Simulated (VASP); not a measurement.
# LiF (Fm-3m) in VASP: single point with PBEsol

Aim: the single point of LiF with PBEsol.

Everything below comes from runs of VASP 6.6.1. Logs are shortened: lines on timing, memory, paths and dates and some standing lists are left out, and cuts for length are marked.

## Step 1: The cell of the first run

Symmetry: Fm-3m, No. 225, cubic system. Conventional cell: a = 4.008 Å, b = 4.008 Å, c = 4.008 Å, α = 90.00°, β = 90.00°, γ = 90.00°. Within 2.7 Å of Li (site symmetry m-3m) lie 6 F at 2.00 Å. F (site symmetry m-3m) has 6 Li at 2.00 Å within 2.7 Å.

## Step 2: Single point, PBEsol

The input, INCAR:

```
SYSTEM = LiF
PREC = Accurate ; ENCUT = 520
EDIFF = 1E-6 ; ISMEAR = -1
SIGMA = 0.01 ; LREAL = .False.
LASPH = .True. ; NELM = 80
ALGO = Normal ; ISIF = 2
LWAVE = .False. ; LCHARG = .True.
GGA = PS ; LELF = .True.
LVHAR = .True. ; NBANDS = 30
```

The input, KPOINTS:

```
regular mesh
0
Gamma
  2 2 2
  0 0 0
```

The input, POSCAR:

```
LiF
1.0
    4.0075924000      0.0000000000      0.0000000000
    0.0000000000      4.0075924000      0.0000000000
    0.0000000000      0.0000000000      4.0075924000
Li F
4 4
Direct
    0.0000000000      0.0000000000      0.0000000000
    0.0000000000      0.5000000000      0.5000000000
    0.5000000000      0.0000000000      0.5000000000
    0.5000000000      0.5000000000      0.0000000000
    0.0000000000      0.0000000000      0.5000000000
    0.0000000000      0.5000000000      0.0000000000
    0.5000000000      0.0000000000      0.0000000000
    0.5000000000      0.5000000000      0.5000000000
```

Potentials or basis: VASP PAW PBE potentials, release 64 (Li_sv, F).

On the command line:

```bash
$ cat potpaw_PBE.64/Li_sv/POTCAR potpaw_PBE.64/F/POTCAR > POTCAR
$ mpirun -np 1 vasp_std > vasp.out
```

OUTCAR:

```text
SYSTEM = LiF
   PREC = Accurate
   ENCUT = 520
   EDIFF = 1E-6
   ISMEAR = -1
   LREAL = .False.
   LASPH = .True.
   NELM = 80
   ISIF = 2
   GGA = PS

 ion  position               nearest neighbor table
   1  0.000  0.000  0.000-   5 2.00   6 2.00   7 2.00   5 2.00   6 2.00   7 2.00
   2  0.000  0.500  0.500-   5 2.00   6 2.00   8 2.00   6 2.00   5 2.00   8 2.00
   3  0.500  0.000  0.500-   5 2.00   7 2.00   8 2.00   7 2.00   8 2.00   5 2.00
   4  0.500  0.500  0.000-   6 2.00   7 2.00   8 2.00   8 2.00   7 2.00   6 2.00
   5  0.000  0.000  0.500-   1 2.00   2 2.00   3 2.00   1 2.00   2 2.00   3 2.00
   6  0.000  0.500  0.000-   1 2.00   2 2.00   4 2.00   2 2.00   1 2.00   4 2.00
   7  0.500  0.000  0.000-   1 2.00   3 2.00   4 2.00   3 2.00   4 2.00   1 2.00
   8  0.500  0.500  0.500-   2 2.00   3 2.00   4 2.00   4 2.00   3 2.00   2 2.00

  LATTYP: Found a simple cubic cell.
 ALAT       =     4.0075924000

  Lattice vectors:

 A1 = (   4.0075924000,   0.0000000000,   0.0000000000)
 A2 = (   0.0000000000,   4.0075924000,   0.0000000000)
 A3 = (   0.0000000000,   0.0000000000,   4.0075924000)

Analysis of symmetry for initial positions (statically):
=====================================================================
 Subroutine PRICEL returns following result:

  LATTYP: Found a face centered cubic cell.
 ALAT       =     4.0075924000

  Lattice vectors:

 A1 = (   2.0037962000,  -2.0037962000,   0.0000000000)
 A2 = (   2.0037962000,   0.0000000000,   2.0037962000)
 A3 = (   0.0000000000,  -2.0037962000,   2.0037962000)

   4 primitive cells build up your supercell.

 Routine SETGRP: Setting up the symmetry group for a
 simple cubic supercell.

 Subroutine GETGRP returns: Found 48 space group operations
 (whereof 48 operations were pure point group operations)
 out of a pool of 48 trial point group operations.

The static configuration has the point symmetry O_h .

Analysis of symmetry for dynamics (positions and initial velocities):
=====================================================================
 Subroutine PRICEL returns following result:

  LATTYP: Found a face centered cubic cell.
 ALAT       =     4.0075924000

  Lattice vectors:

 A1 = (   2.0037962000,  -2.0037962000,   0.0000000000)
 A2 = (   2.0037962000,   0.0000000000,   2.0037962000)
 A3 = (   0.0000000000,  -2.0037962000,   2.0037962000)

   4 primitive cells build up your supercell.

 Routine SETGRP: Setting up the symmetry group for a
 simple cubic supercell.

 Subroutine GETGRP returns: Found 48 space group operations
 (whereof 48 operations were pure point group operations)
 out of a pool of 48 trial point group operations.

The dynamic configuration has the point symmetry O_h .

 Subroutine INISYM returns: Found 48 space group operations
 (whereof 48 operations are pure point group operations),
 and found     4 'primitive' translations

----------------------------------------------------------------------------------------

                                     Primitive cell

  volume of cell :      16.0913

  direct lattice vectors                    reciprocal lattice vectors
     2.003796200 -2.003796200  0.000000000     0.249526374 -0.249526374 -0.249526374
     2.003796200  0.000000000  2.003796200     0.249526374  0.249526374  0.249526374
     0.000000000 -2.003796200  2.003796200    -0.249526374 -0.249526374  0.249526374

  length of vectors
     2.833795762  2.833795762  2.833795762     0.432192358  0.432192358  0.432192358

  position of ions in fractional coordinates (direct lattice)
     0.000000000  0.000000000  0.000000000
     0.500000000  0.500000000  0.500000000

  ion indices of the primitive-cell ions
   primitive index   ion index
                 1           1
                 2           5

----------------------------------------------------------------------------------------

 KPOINTS: regular mesh

Automatic generation of k-mesh.
 Grid dimensions read from file:
 generate k-points for:    2    2    2

 Generating k-lattice:

  Cartesian coordinates                     Fractional coordinates (reciprocal lattice)
     0.124763187  0.000000000  0.000000000     0.500000000  0.000000000  0.000000000
     0.000000000  0.124763187  0.000000000     0.000000000  0.500000000  0.000000000
     0.000000000  0.000000000  0.124763187     0.000000000  0.000000000  0.500000000

  Length of vectors
     0.124763187  0.124763187  0.124763187

  Shift w.r.t. Gamma in fractional coordinates (k-lattice)
     0.000000000  0.000000000  0.000000000

 Subroutine IBZKPT returns following result:
 ===========================================

 Found      4 irreducible k-points:

 Following reciprocal coordinates:
            Coordinates               Weight
  0.000000  0.000000  0.000000      1.000000
  0.500000  0.000000  0.000000      3.000000
  0.500000  0.500000  0.000000      3.000000
  0.500000  0.500000  0.500000      1.000000
   k-points           NKPTS =      4   k-points in BZ     NKDIM =      4   number of bands    NBANDS=     30
   number of dos      NEDOS =    301   number of ions     NIONS =      8
   total plane-waves  NPLWV =  27000
   dimension x,y,z NGX =    30 NGY =   30 NGZ =   30
   dimension x,y,z NGXF=    60 NGYF=   60 NGZF=   60
   ions per type =               4   4
   NGX,Y,Z   is equivalent  to a cutoff of  12.44, 12.44, 12.44 a.u.
   NGXF,Y,Z  is equivalent  to a cutoff of  24.89, 24.89, 24.89 a.u.
 SYSTEM =  LiF
   PREC   = accura    normal or accurate (medium, high low for compatibility)
   ISTART =      0    job   : 0-new  1-cont  2-samecut
   ICHARG =      2    charge: 1-file 2-atom 10-const
   ISPIN  =      1    spin polarized calculation?
   LNONCOLLINEAR =      F non collinear calculations
   LSORBIT =      F    spin-orbit coupling
   LASPH  =      T    aspherical Exc in radial PAW
   ENCUT  =  520.0 eV  38.22 Ry    6.18 a.u.   7.45  7.45  7.45*2*pi/ulx,y,z
   NELM   =     80;   NELMIN=  2; NELMDL= -5     # of ELM steps
   EDIFF  = 0.1E-05   stopping-criterion for ELM
   LREAL  =      F    real-space projection
   EDIFFG = 0.1E-04   stopping-criterion for IOM
   NSW    =      0    number of steps for IOM
   IBRION =     -1    ionic relax: 0-MD 1-quasi-New 2-CG
   NFREE  =      0    steps in history (QN), initial steepest desc. (CG)
   ISIF   =      2    stress and relaxation
   ISYM   =      2    0-nonsym 1-usesym 2-fastsym
   POTIM  = 0.5000    time-step for ionic-motion
   TEBEG  =    0.0;   TEEND  =   0.0 temperature during run
   PSTRESS=    0.0 pullay stress
   NELECT =      40.0000    total number of electrons
   NUPDOWN=      -1.0000    fix difference up-down
   EMIN   =  10.00;   EMAX   =-10.00  energy-range for DOS
   EFERMI =   0.00;   METHOD = LEGACY
   ISMEAR =    -1;   SIGMA  =   0.01  broadening in eV -4-tet -1-fermi 0-gaus
   EFERMI_NEDOS =   21; number of points for ismear=-14 and -15
   IALGO  =     38    algorithm
   IMIX   =      4    mixing-type and parameters
     AMIX     =   0.40;   BMIX     =  1.00
     AMIX_MAG =   1.60;   BMIX_MAG =  1.00
  volume/ion in A,a.u.               =       8.05        54.29
  Fermi-wavevector in a.u.,A,eV,Ry     =   1.397048  2.640038 26.555072  1.951743
  Thomas-Fermi vector in A             =   2.520342
   LORBIT       =      0    0 simple, 1 ext, 2 COOP (PROOUT), +10 PAW based schemes
   GGA     = PS    functional components
   LHFCALC =     F    Hartree Fock is set to
   AEXX    =    0.0000 exact exchange contribution
   IVDW    =     0    specifies the selected vdW correction
   LEPSILON=     F    determine dielectric tensor
   LRPA    =     F    only Hartree local field effects (RPA)
 non-spin polarized calculation
  energy-cutoff  :      520.00
  volume of cell :       64.37
 maximum number of plane-waves:      1750
 NGX is ok and might be reduce to    30
   NGX = 15   NGY = 15   NGZ = 15

 number of electron      39.9999900 magnetization

 Free energy of the ion-electron system (eV)
  ---------------------------------------------------
  ext. energy  EPLUGINS =         0.00000000
  ---------------------------------------------------
  free energy    TOTEN  =       -39.37997617 eV

  energy without entropy =      -39.37997617  energy(sigma->0) =      -39.37997617

 E-fermi :  -0.6331     XC(G=0): -10.2768

 val. band max:       -1.0059254689   @ k =   0.0000   0.0000   0.0000
 cond. band min:       8.0456247209   @ k =   0.0000   0.0000   0.0000
 fundamental gap:      9.0515501898
 Fermi energy:        -0.6331177938

 k-point     1 :       0.0000    0.0000    0.0000
  band No.  band energies     occupation
      1     -41.1938      2.00000
      2     -41.1086      2.00000
      3     -41.1086      2.00000
      4     -41.1086      2.00000
      5     -20.9118      2.00000
      6     -20.1756      2.00000
[... 22 lines left out ...]
     29      16.5015      0.00000
     30      16.5015      0.00000

 k-point     2 :       0.5000    0.0000    0.0000
  band No.  band energies     occupation
      1     -41.1499      2.00000
      2     -41.1499      2.00000
      3     -41.1073      2.00000
      4     -41.1073      2.00000
      5     -20.5923      2.00000
      6     -20.5923      2.00000
[... 22 lines left out ...]
     29      17.5501      0.00000
     30      17.5501      0.00000

 k-point     3 :       0.5000    0.5000    0.0000
  band No.  band energies     occupation
      1     -41.1272      2.00000
      2     -41.1272      2.00000
      3     -41.1272      2.00000
      4     -41.1272      2.00000
      5     -20.4325      2.00000
      6     -20.4325      2.00000
[... 22 lines left out ...]
     29      18.4397      0.00000
     30      18.4433      0.00000

 k-point     4 :       0.5000    0.5000    0.5000
  band No.  band energies     occupation
      1     -41.1258      2.00000
      2     -41.1258      2.00000
      3     -41.1258      2.00000
      4     -41.1258      2.00000
      5     -20.4600      2.00000
      6     -20.4600      2.00000
[... 22 lines left out ...]
     29      17.8451      0.00000
     30      17.8451      0.00000

------------------------ aborting loop because EDIFF is reached ----------------------------------------

  FORCE on cell =-STRESS in cart. coord.  units (eV):
  Direction    XX          YY          ZZ          XY          YZ          ZX
  --------------------------------------------------------------------------------------
  -------------------------------------------------------------------------------------
  Total        0.0203684      0.0203684      0.0203684     -0.0000000      0.0000000      0.0000000
  in kB        0.5070104      0.5070104      0.5070104     -0.0000000      0.0000000      0.0000000
  external PRESSURE =       0.5070104 kB  Pullay stress =       0.0000000 kB

 VOLUME and BASIS-vectors are now :
 -----------------------------------------------------------------------------
  energy-cutoff  :      520.00
  volume of cell :       64.37
      direct lattice vectors                 reciprocal lattice vectors
     4.007592400  0.000000000  0.000000000     0.249526374  0.000000000  0.000000000
     0.000000000  4.007592400  0.000000000     0.000000000  0.249526374  0.000000000
     0.000000000  0.000000000  4.007592400     0.000000000  0.000000000  0.249526374

 POSITION                                       TOTAL-FORCE (eV/Angst)
 -----------------------------------------------------------------------------------
      0.00000      0.00000      0.00000         0.000000      0.000000      0.000000
      0.00000      2.00380      2.00380         0.000000      0.000000     -0.000000
      2.00380      0.00000      2.00380         0.000000     -0.000000      0.000000
      2.00380      2.00380      0.00000         0.000000      0.000000      0.000000
      0.00000      0.00000      2.00380        -0.000000     -0.000000     -0.000000
      0.00000      2.00380      0.00000         0.000000      0.000000      0.000000
      2.00380      0.00000      0.00000        -0.000000      0.000000      0.000000
      2.00380      2.00380      2.00380         0.000000     -0.000000     -0.000000
 -----------------------------------------------------------------------------------
    total drift:                                0.000000     -0.000000      0.000000

  FREE ENERGIE OF THE ION-ELECTRON SYSTEM (eV)
  ---------------------------------------------------
  free  energy   TOTEN  =       -39.3799761748 eV

  energy  without entropy=      -39.3799761748  energy(sigma->0) =      -39.37997617
```

Wall time 7.9 s (1 thread of AMD EPYC 7R43 (Zen 3), shared host); peak memory 0.12 GiB.

What came out:

| Quantity | Value |
| --- | --- |
| Free energy | -39.3800 eV |
| Band gap on the k mesh | 9.05 eV |

Caveat: the k points lie up to 0.78 Å⁻¹ apart; the cutoff is under 1.25 times the usual one of these potentials, so pressure, stress and relaxed cells hold a basis-set (Pulay) error; the PAW data sets were made with another functional, which shifts forces and pressure a little.
